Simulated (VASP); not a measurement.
Consider the following.

```yaml
crystal:
  lattice:
    - [0.00000, 3.15121, 3.15121]
    - [3.15121, 0.00000, 3.15121]
    - [3.15121, 3.15121, 0.00000]
  atoms:
    - { symbol: Sr, position: [0.00000, 0.00000, 0.00000] }
    - { symbol: Se, position: [0.50000, 0.50000, 0.50000] }
```

Computed with PBE GGA, VASP's PBE PAW potentials (set 64) (plane waves; VASP 6.6.1). Numerical set-up: 520 eV cut-off, Gaussian smearing of 0.050 eV, potentials Sr_sv Se.

Question: Estimate the band gap (along the path) with the smallest direct gap where there is one.

Answer: 
```
Property                                Value
------------------------------------  -------
band gap (along the path)             2.23 eV
smallest direct gap (along the path)  2.80 eV
```

The compound is SrSe in the rock salt structure. It was relaxed first.
